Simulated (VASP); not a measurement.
Input:

Space group P6₃mc (No. 186); a = b = 2.6951 Å, c = 4.3751 Å, α = β = 90.00°, γ = 120.00°

```tsv
atom	site	symmetry	x	y	z
Be	2b	3m.	0.3333	0.6667	0.0001
O	2b	3m.	0.3333	0.6667	0.3779
```

Calculation: PBEsol GGA, VASP's PBE PAW potentials (set 64) (plane waves; VASP 6.6.1). Settings: 600 eV cut-off, 10×10×6 Γ-centred mesh, Gaussian smearing of 0.050 eV, potentials Be O.

Each relaxation starts from this cell; other phases were not tried.

Task: The cell is relaxed at 5 GPa. What happens?

Result: The volume per atom goes from 6.88 to 6.73 Å³ (-2.2 %), and the cell becomes a = b = 2.6748 Å, c = 4.3427 Å, α = β = 90.00°, γ = 120.00°, space group P6_3mc.

Task: The cell is relaxed at 20 GPa. What happens?

Result: The volume per atom goes from 6.88 to 6.35 Å³ (-7.7 %), and the cell becomes a = b = 2.624 Å, c = 4.261 Å, α = β = 90.00°, γ = 120.00°, space group P6_3mc.

Failed runs are left out, and for metals the shear rows, which the mesh's noise covers.

The compound is BeO in the wurtzite structure.
